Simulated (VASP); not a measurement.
Input for VASP

POSCAR:
```
YN
1
    0.0000000000     2.4888000000     2.4888000000
    2.4888000000     0.0000000000     2.4888000000
    2.4888000000     2.4888000000     0.0000000000
Y N
1 1
Direct
  0.0000000000   0.0000000000   0.0000000000
  0.5000000000   0.5000000000   0.5000000000
```

INCAR:
```
SYSTEM = YN
PREC = Accurate
ENCUT = 520
EDIFF = 1E-6
NELM = 60
ALGO = Normal
LREAL = .FALSE.
LASPH = .TRUE.
ISMEAR = 0
SIGMA = 0.05
GGA = PE
LMAXMIX = 4
LWAVE = .FALSE.
LCHARG = .FALSE.
ISIF = 2
```

File KPOINTS:
```
Automatic mesh
0
Gamma
7 7 7
0 0 0
```

POTCAR, in this order: N Y_sv (PBE.64 set). Program: vasp_std.

Problem. Does this input run properly? What does VASP do?

Solution. There is a fault: POTCAR lists the elements in another order than POSCAR. The run ends without an error. Against the sound run, the pressure hardly moves; the band gap stays essentially unchanged.

File standard output:
```
 POSCAR found type information on POSCAR Y N
 POSCAR found :  2 types and       2 ions
 Reading from existing POTCAR
 Reading from existing POTCAR
 WARNING: type information on POSCAR and POTCAR are incompatible
 POTCAR overwrites the type information in POSCAR
 typ   1 type information:  Y  N
 WARNING: type information on POSCAR and POTCAR are incompatible
 POTCAR overwrites the type information in POSCAR
 typ   2 type information:  N  Y
 LDA part: xc-table for (Slater+PW92), standard interpolation
 POSCAR, INCAR and KPOINTS ok, starting setup
 WAVECAR not read
 entering main loop
       N       E                     dE             d eps       ncg     rms          rms(c)
DAV:   1     0.549975791033E+02    0.54998E+02   -0.84929E+03   480   0.131E+03
DAV:   2    -0.184430553171E+02   -0.73441E+02   -0.67720E+02   676   0.256E+02
DAV:   3    -0.218338694519E+02   -0.33908E+01   -0.33630E+01   672   0.484E+01
DAV:   4    -0.219268346449E+02   -0.92965E-01   -0.92948E-01   584   0.617E+00
DAV:   5    -0.219278839091E+02   -0.10493E-02   -0.10492E-02   632   0.649E-01    0.281E+01
DAV:   6    -0.184235029419E+02    0.35044E+01   -0.18681E+01   568   0.301E+01    0.298E+01
DAV:   7    -0.182247277797E+02    0.19878E+00   -0.14308E+00   580   0.903E+00    0.225E+01
DAV:   8    -0.182110029372E+02    0.13725E-01   -0.31712E-01   592   0.530E+00    0.853E+00
DAV:   9    -0.181976948486E+02    0.13308E-01   -0.41433E-02   548   0.191E+00    0.783E-01
DAV:  10    -0.181979092728E+02   -0.21442E-03   -0.81216E-04   600   0.269E-01    0.663E-01
DAV:  11    -0.181981985541E+02   -0.28928E-03   -0.65776E-04   540   0.301E-01    0.119E-01
DAV:  12    -0.181981953593E+02    0.31948E-05   -0.47352E-05   616   0.572E-02    0.885E-02
DAV:  13    -0.181981948901E+02    0.46923E-06   -0.18386E-06   452   0.120E-02
   1 F= -.18198195E+02 E0= -.18198195E+02  d E =-.124989E-08
```

**OUTCAR**
```
------------------------ aborting loop because EDIFF is reached ----------------------------------------
  FORCE on cell =-STRESS in cart. coord.  units (eV):
  Direction    XX          YY          ZZ          XY          YZ          ZX
  --------------------------------------------------------------------------------------
  Total       -1.2301615     -1.2301615     -1.2301615      0.0000000      0.0000000      0.0000000
  in kB      -63.9252922    -63.9252922    -63.9252922      0.0000000      0.0000000      0.0000000
  external PRESSURE =     -63.9252922 kB  Pullay stress =       0.0000000 kB
  volume of cell :       30.83
      direct lattice vectors                 reciprocal lattice vectors
     0.000000000  2.488800000  2.488800000    -0.200900032  0.200900032  0.200900032
     2.488800000  0.000000000  2.488800000     0.200900032 -0.200900032  0.200900032
     2.488800000  2.488800000  0.000000000     0.200900032  0.200900032 -0.200900032
 POSITION                                       TOTAL-FORCE (eV/Angst)
 -----------------------------------------------------------------------------------
      0.00000      0.00000      0.00000         0.000000      0.000000     -0.000000
      2.48880      2.48880      2.48880         0.000000      0.000000      0.000000
 -----------------------------------------------------------------------------------
    total drift:                                0.000000      0.000000      0.000000
  FREE ENERGIE OF THE ION-ELECTRON SYSTEM (eV)
  ---------------------------------------------------
  free  energy   TOTEN  =       -18.1981948901 eV

  energy  without entropy=      -18.1981948888  energy(sigma->0) =      -18.19819489
```
(Selected blocks of OUTCAR.)

To mend it, use POTCAR Y_sv N of the PBE.64 set.

The mended run (PBE GGA, plane waves, VASP's PBE PAW potentials (set 64)) converges, and its OSZICAR ends with
```
   1 F= -.18198195E+02 E0= -.18198195E+02  d E =-.125896E-08
```

The compound is YN in the rock salt structure. The cell was not relaxed at this level.
